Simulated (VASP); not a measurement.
# InBi (P1) in VASP: single point with PBE

Aim: the single point of InBi with PBE.

Program: VASP 6.6.1. These are calculated values, not measurements. Logs are shortened: lines on timing, memory, paths and dates and some standing lists are left out, and cuts for length are marked.

### 1 The cell of the first run

The typed cell holds 16 atoms: a = 8.690 Å, b = 8.690 Å, c = 7.600 Å, α = 90.00°, β = 90.00°, γ = 120.00°.

### 2 Single point, PBE

The input, INCAR:

```
ALGO = Normal
EDIFF = 1E-6
ENCUT = 400
GGA = PE
GGA_COMPAT = F
ISIF = 2
ISMEAR = -1
LASPH = T
LCHARG = F
LREAL = F
LWAVE = F
NBANDS = 126
NELM = 120
PREC = Accurate
SIGMA = 0.026
```

The input, KPOINTS:

```
k-points
0
Gamma
  3 3 3
```

The input, POSCAR:

```
InBi
1.0
    8.6904550000      0.0000000000      0.0000000000
   -4.3452270000      7.5261550000      0.0000000000
    0.0000000000      0.0000000000      7.5996830000
In Bi
8 8
Direct
   -0.0013393379      0.0010187141      0.0014524290
   -0.0004896247      0.0009858952      0.5022726606
   -0.0008767176      0.4997434945     -0.0008599043
    0.0018719974      0.5025453236      0.5000636211
    0.4960985365     -0.0044009192     -0.0019150799
    0.5022910380      0.0008643192      0.4988176481
    0.4988033067      0.5004241874     -0.0015188791
    0.5020475494      0.5020224803      0.4985000032
    0.1658432253      0.3323074000      0.2491057851
    0.3341979389      0.1682027543      0.7503041903
    0.1675274631      0.8342949355      0.2521184107
    0.3325940203      0.6664814902      0.7497571938
    0.6638533378      0.3314012268      0.2510802095
    0.8333763138      0.1655981042      0.7498094328
    0.6674787988      0.8327181675      0.2481875889
    0.8351789347      0.6673087387      0.7514827921
```

Potentials or basis: VASP PAW PBE potentials, release 64 (In_d, Bi_d).

Run with:

```
$ cat potpaw_PBE.64/In_d/POTCAR potpaw_PBE.64/Bi_d/POTCAR > POTCAR
$ mpirun -np 1 vasp_std > vasp.out
```

OUTCAR:

```text
EDIFF = 1E-6
   ENCUT = 400
   GGA = PE
   ISIF = 2
   ISMEAR = -1
   LASPH = T
   LREAL = F
   NELM = 120
   PREC = Accurate

 ion  position               nearest neighbor table
   1  0.999  0.001  0.001-  15 3.12   9 3.12  14 3.13  16 3.15  11 3.16  10 3.17   2 3.79   2 3.81

   2  1.000  0.001  0.502-  14 3.12  16 3.15  10 3.15   9 3.15  11 3.16  15 3.16   1 3.79   1 3.81

   3  0.999  0.500  0.999-  16 3.13  12 3.14  14 3.15   9 3.15  13 3.17  11 3.17   4 3.79   4 3.81

   4  0.002  0.503  0.500-  11 3.13  12 3.13  16 3.14   9 3.16  14 3.17  13 3.17   3 3.79   3 3.81

   5  0.496  0.996  0.998-  12 3.11  11 3.14  10 3.14  15 3.15  14 3.16  13 3.18   6 3.79   6 3.81

   6  0.502  0.001  0.499-  13 3.12  14 3.14  11 3.14  15 3.15  12 3.16  10 3.17   5 3.79   5 3.81

   7  0.499  0.500  0.998-  10 3.13  12 3.13  15 3.14   9 3.15  16 3.15  13 3.16   8 3.80   8 3.80

   8  0.502  0.502  0.499-  13 3.13  15 3.13  12 3.16  10 3.16  16 3.16   9 3.16   7 3.80   7 3.80

   9  0.166  0.332  0.249-   1 3.12   7 3.15   2 3.15   3 3.15   4 3.16   8 3.16
  10  0.334  0.168  0.750-   7 3.13   5 3.14   2 3.15   8 3.16   1 3.17   6 3.17
  11  0.168  0.834  0.252-   4 3.13   5 3.14   6 3.14   2 3.16   1 3.16   3 3.17
  12  0.333  0.666  0.750-   5 3.11   4 3.13   7 3.13   3 3.14   8 3.16   6 3.16
  13  0.664  0.331  0.251-   6 3.12   8 3.13   7 3.16   3 3.17   4 3.17   5 3.18
  14  0.833  0.166  0.750-   2 3.12   1 3.13   6 3.14   3 3.15   5 3.16   4 3.17
  15  0.667  0.833  0.248-   1 3.12   8 3.13   7 3.14   6 3.15   5 3.15   2 3.16
  16  0.835  0.667  0.751-   3 3.13   4 3.14   2 3.15   1 3.15   7 3.15   8 3.16

  LATTYP: Found a hexagonal cell.
 ALAT       =     8.6904550000
 C/A-ratio  =     0.8744862035

  Lattice vectors:

 A1 = (   8.6904550000,   0.0000000000,   0.0000000000)
 A2 = (  -4.3452270000,   7.5261550000,   0.0000000000)
 A3 = (   0.0000000000,   0.0000000000,   7.5996830000)

Analysis of symmetry for initial positions (statically):
=====================================================================
 Subroutine PRICEL returns:
 Original cell was already a primitive cell.

 Routine SETGRP: Setting up the symmetry group for a
 hexagonal supercell.

 Subroutine GETGRP returns: Found  1 space group operations
 (whereof  1 operations were pure point group operations)
 out of a pool of 24 trial point group operations.

The static configuration has the point symmetry C_1 .

Analysis of symmetry for dynamics (positions and initial velocities):
=====================================================================
 Subroutine PRICEL returns:
 Original cell was already a primitive cell.

 Routine SETGRP: Setting up the symmetry group for a
 hexagonal supercell.

 Subroutine GETGRP returns: Found  1 space group operations
 (whereof  1 operations were pure point group operations)
 out of a pool of 24 trial point group operations.

The dynamic configuration has the point symmetry C_1 .

 Subroutine INISYM returns: Found  1 space group operations
 (whereof  1 operations are pure point group operations),
 and found     1 'primitive' translations

----------------------------------------------------------------------------------------

                                     Primitive cell

  volume of cell :     497.0627

  direct lattice vectors                    reciprocal lattice vectors
     8.690455000  0.000000000  0.000000000     0.115068774  0.066434978  0.000000000
    -4.345227000  7.526155000  0.000000000     0.000000000  0.132869971  0.000000000
     0.000000000  0.000000000  7.599683000     0.000000000  0.000000000  0.131584436

  length of vectors
     8.690455000  8.690454923  7.599683000     0.132869970  0.132869971  0.131584436

  position of ions in fractional coordinates (direct lattice)
     0.998660662  0.001018714  0.001452429
     0.999510375  0.000985895  0.502272661
     0.999123282  0.499743495  0.999140096
     0.001871997  0.502545324  0.500063621
     0.496098536  0.995599081  0.998084920
     0.502291038  0.000864319  0.498817648
[... 8 lines left out ...]
     0.667478799  0.832718167  0.248187589
     0.835178935  0.667308739  0.751482792

  ion indices of the primitive-cell ions
   primitive index   ion index
                 1           1
                 2           2
                 3           3
                 4           4
                 5           5
                 6           6
[... 8 lines left out ...]
                15          15
                16          16

----------------------------------------------------------------------------------------

 KPOINTS: k-points

Automatic generation of k-mesh.
 Grid dimensions read from file:
 generate k-points for:    3    3    3

 Generating k-lattice:

  Cartesian coordinates                     Fractional coordinates (reciprocal lattice)
     0.038356258  0.022144993  0.000000000     0.333333333  0.000000000  0.000000000
     0.000000000  0.044289990  0.000000000     0.000000000  0.333333333  0.000000000
     0.000000000  0.000000000  0.043861479     0.000000000  0.000000000  0.333333333

  Length of vectors
     0.044289990  0.044289990  0.043861479

  Shift w.r.t. Gamma in fractional coordinates (k-lattice)
     0.000000000  0.000000000  0.000000000

 Subroutine IBZKPT returns following result:
 ===========================================

 Found     14 irreducible k-points:

 Following reciprocal coordinates:
            Coordinates               Weight
  0.000000  0.000000  0.000000      1.000000
  0.333333 -0.000000  0.000000      2.000000
  0.000000  0.333333  0.000000      2.000000
 -0.333333  0.333333  0.000000      2.000000
  0.333333  0.333333  0.000000      2.000000
  0.000000  0.000000  0.333333      2.000000
  0.333333 -0.000000  0.333333      2.000000
  0.000000  0.333333  0.333333      2.000000
 -0.333333  0.333333  0.333333      2.000000
 -0.333333  0.000000  0.333333      2.000000
  0.000000 -0.333333  0.333333      2.000000
  0.333333 -0.333333  0.333333      2.000000
  0.333333  0.333333  0.333333      2.000000
 -0.333333 -0.333333  0.333333      2.000000
   k-points           NKPTS =     14   k-points in BZ     NKDIM =     14   number of bands    NBANDS=    126
   number of dos      NEDOS =    301   number of ions     NIONS =     16
   total plane-waves  NPLWV = 180000
   dimension x,y,z NGX =    60 NGY =   60 NGZ =   50
   dimension x,y,z NGXF=   120 NGYF=  120 NGZF=  100
   ions per type =               8   8
   NGX,Y,Z   is equivalent  to a cutoff of  11.48, 11.48, 10.94 a.u.
   NGXF,Y,Z  is equivalent  to a cutoff of  22.96, 22.96, 21.88 a.u.
 SYSTEM =  unknown system
   PREC   = accura    normal or accurate (medium, high low for compatibility)
   ISTART =      0    job   : 0-new  1-cont  2-samecut
   ICHARG =      2    charge: 1-file 2-atom 10-const
   ISPIN  =      1    spin polarized calculation?
   LNONCOLLINEAR =      F non collinear calculations
   LSORBIT =      F    spin-orbit coupling
   LASPH  =      T    aspherical Exc in radial PAW
   ENCUT  =  400.0 eV  29.40 Ry    5.42 a.u.  14.17 14.17 12.39*2*pi/ulx,y,z
   NELM   =    120;   NELMIN=  2; NELMDL= -5     # of ELM steps
   EDIFF  = 0.1E-05   stopping-criterion for ELM
   LREAL  =      F    real-space projection
   EDIFFG = 0.1E-04   stopping-criterion for IOM
   NSW    =      0    number of steps for IOM
   IBRION =     -1    ionic relax: 0-MD 1-quasi-New 2-CG
   NFREE  =      0    steps in history (QN), initial steepest desc. (CG)
   ISIF   =      2    stress and relaxation
   ISYM   =      2    0-nonsym 1-usesym 2-fastsym
   POTIM  = 0.5000    time-step for ionic-motion
   TEBEG  =    0.0;   TEEND  =   0.0 temperature during run
   PSTRESS=    0.0 pullay stress
   NELECT =     224.0000    total number of electrons
   NUPDOWN=      -1.0000    fix difference up-down
   EMIN   =  10.00;   EMAX   =-10.00  energy-range for DOS
   EFERMI =   0.00;   METHOD = LEGACY
   ISMEAR =    -1;   SIGMA  =   0.03  broadening in eV -4-tet -1-fermi 0-gaus
   EFERMI_NEDOS =   21; number of points for ismear=-14 and -15
   IALGO  =     38    algorithm
   IMIX   =      4    mixing-type and parameters
     AMIX     =   0.40;   BMIX     =  1.00
     AMIX_MAG =   1.60;   BMIX_MAG =  1.00
  volume/ion in A,a.u.               =      31.07       209.65
  Fermi-wavevector in a.u.,A,eV,Ry     =   1.255125  2.371843 21.433799  1.575340
  Thomas-Fermi vector in A             =   2.388897
   LORBIT       =      0    0 simple, 1 ext, 2 COOP (PROOUT), +10 PAW based schemes
   GGA     = PE    functional components
   LHFCALC =     F    Hartree Fock is set to
   AEXX    =    0.0000 exact exchange contribution
   IVDW    =     0    specifies the selected vdW correction
   LEPSILON=     F    determine dielectric tensor
   LRPA    =     F    only Hartree local field effects (RPA)
 non-spin polarized calculation
  energy-cutoff  :      400.00
  volume of cell :      497.06
 maximum number of plane-waves:      9078
 NGX is ok and might be reduce to    60
   NGX = 29   NGY = 29   NGZ = 25

 number of electron     224.0000191 magnetization

 Free energy of the ion-electron system (eV)
  ---------------------------------------------------
  ext. energy  EPLUGINS =         0.00000000
  ---------------------------------------------------
  free energy    TOTEN  =       -50.57183788 eV

  energy without entropy =      -50.55427823  energy(sigma->0) =      -50.56305806

 E-fermi :   6.3602     XC(G=0):  -9.7629

 val. band max:        6.3585266509   @ k =   0.3333   0.3333   0.0000
 cond. band min:       6.6685182150   @ k =   0.0000   0.0000   0.0000
 fundamental gap:      0.3099915641
 Fermi energy:         6.3602234681

 k-point     1 :       0.0000    0.0000    0.0000
  band No.  band energies     occupation
      1     -16.0396      2.00000
      2     -16.0394      2.00000
      3     -16.0391      2.00000
      4     -16.0378      2.00000
      5     -16.0372      2.00000
      6     -16.0350      2.00000
[... 116 lines left out ...]
    123       8.1332      0.00000
    124       9.1036      0.00000

 k-point     2 :       0.3333   -0.0000    0.0000
  band No.  band energies     occupation
      1     -16.0381      2.00000
      2     -16.0367      2.00000
      3     -16.0364      2.00000
      4     -16.0360      2.00000
      5     -16.0353      2.00000
      6     -16.0345      2.00000
[... 1640 lines left out ...]
    123       9.7797      0.00000
    124       9.7893      0.00000
 [bands above 124 left out]

------------------------ aborting loop because EDIFF is reached ----------------------------------------

  FORCE on cell =-STRESS in cart. coord.  units (eV):
  Direction    XX          YY          ZZ          XY          YZ          ZX
  --------------------------------------------------------------------------------------
  -------------------------------------------------------------------------------------
  Total        3.0863699      3.2094342      3.3371552     -0.0484376      0.0048317      0.0024544
  in kB        9.9482663     10.3449384     10.7566202     -0.1561285      0.0155740      0.0079112
  external PRESSURE =      10.3499417 kB  Pullay stress =       0.0000000 kB

 VOLUME and BASIS-vectors are now :
 -----------------------------------------------------------------------------
  energy-cutoff  :      400.00
  volume of cell :      497.06
      direct lattice vectors                 reciprocal lattice vectors
     8.690455000  0.000000000  0.000000000     0.115068774  0.066434978  0.000000000
    -4.345227000  7.526155000  0.000000000     0.000000000  0.132869971  0.000000000
     0.000000000  0.000000000  7.599683000     0.000000000  0.000000000  0.131584436

 POSITION                                       TOTAL-FORCE (eV/Angst)
 -----------------------------------------------------------------------------------
      8.67439      0.00767      0.01104         0.084166     -0.015723     -0.038906
      8.68192      0.00742      3.81711         0.032535     -0.014634     -0.040506
      6.51134      3.76115      7.59315         0.000986     -0.009927      0.073068
     -2.16740      3.78223      3.80033        -0.034717     -0.081341     -0.030692
     -0.01478      7.49303      7.58513         0.021929      0.080715      0.036057
      4.36138      0.00651      3.79086        -0.018391     -0.028054      0.036098
[... 8 lines left out ...]
      2.18234      6.26717      1.88615        -0.032864      0.008100      0.027877
      4.35848      5.02227      5.71103        -0.042728      0.003081     -0.004274
 -----------------------------------------------------------------------------------
    total drift:                               -0.000062     -0.001906      0.001076

  FREE ENERGIE OF THE ION-ELECTRON SYSTEM (eV)
  ---------------------------------------------------
  free  energy   TOTEN  =       -50.5718378845 eV

  energy  without entropy=      -50.5542782332  energy(sigma->0) =      -50.56305806
```

Wall time 26 min (1 thread of Intel Xeon 8259CL, shared host); peak memory 0.68 GiB.

Results:

```
Free energy            : -50.5718 eV
Pressure               : 1.0 GPa
Largest force          : 0.098 eV/Å
Band gap on the k mesh : zero (bands 112 and 113 overlap by 1.25 eV)
```

Forces in eV/Å, atoms in the order of the input:
```
In   0.084 -0.016 -0.039
In   0.033 -0.015 -0.041
In   0.001 -0.010  0.073
In  -0.035 -0.081 -0.031
In   0.022  0.081  0.036
In  -0.018 -0.028  0.036
In   0.030 -0.016  0.023
In  -0.018 -0.018  0.037
Bi  -0.009  0.049  0.034
Bi  -0.006 -0.026 -0.006
Bi  -0.043  0.005 -0.026
Bi   0.031 -0.014 -0.056
Bi   0.062  0.030 -0.070
Bi  -0.058  0.048  0.005
Bi  -0.033  0.008  0.028
Bi  -0.043  0.003 -0.004
```

Caveat: the atoms stand as in a frame of molecular dynamics; spin-orbit coupling is left out, which moves the levels of the heavy elements.

The gap in the log of VASP goes by the Fermi energy; the results here count the filled bands.